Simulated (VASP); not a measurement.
OSZICAR of a VASP run on ZrO₂ (fluorite):

### OSZICAR
```
       N       E                     dE             d eps       ncg     rms          rms(c)
DAV:   1     0.213342790097E+03    0.21334E+03   -0.15587E+04   936   0.171E+03
DAV:   2    -0.260005703608E+02   -0.23934E+03   -0.23367E+03  1200   0.407E+02
DAV:   3    -0.346294535754E+02   -0.86289E+01   -0.86208E+01  1344   0.806E+01
DAV:   4    -0.349523402359E+02   -0.32289E+00   -0.32280E+00  1392   0.108E+01
DAV:   5    -0.349552770630E+02   -0.29368E-02   -0.29368E-02  1192   0.105E+00    0.240E+01
DAV:   6    -0.286566330365E+02    0.62986E+01   -0.36683E+01  1032   0.469E+01    0.953E+00
DAV:   7    -0.286010467396E+02    0.55586E-01   -0.14540E+00  1296   0.995E+00    0.597E+00
DAV:   8    -0.285712637868E+02    0.29783E-01   -0.17431E-01  1232   0.439E+00    0.461E-01
DAV:   9    -0.285722842495E+02   -0.10205E-02   -0.14802E-02  1240   0.885E-01    0.326E-01
DAV:  10    -0.285734815726E+02   -0.11973E-02   -0.50257E-03  1104   0.720E-01    0.142E-01
DAV:  11    -0.285735041708E+02   -0.22598E-04   -0.16899E-03  1232   0.341E-01    0.135E-01
DAV:  12    -0.285734456838E+02    0.58487E-04   -0.32928E-04  1016   0.144E-01    0.538E-03
DAV:  13    -0.285734473928E+02   -0.17090E-05   -0.13759E-05  1216   0.274E-02    0.331E-03
DAV:  14    -0.285734477181E+02   -0.32535E-06   -0.25455E-06  1176   0.108E-02    0.532E-03
DAV:  15    -0.285734475068E+02    0.21135E-06   -0.26433E-07   928   0.486E-03    0.687E-04
DAV:  16    -0.285734474869E+02    0.19912E-07   -0.15802E-08   568   0.111E-03
   1 F= -.28573447E+02 E0= -.28573447E+02  d E =-.836236E-18
```

Which electronic solver shows in the log?

It is blocked Davidson (ALGO = Normal, or the opening steps of other solvers). The INCAR had ALGO = Normal.

Can the final energy be trusted as converged?

Self-consistency was reached. It stopped with EDIFF = 1E-7, NELM = 100 (PBE GGA, plane waves, VASP's PBE PAW potentials (set 64)).

The compound is ZrO2 in the fluorite structure, the high-temperature cubic form, which is unstable at 0 K; the monoclinic form is the stable one. It was relaxed first.
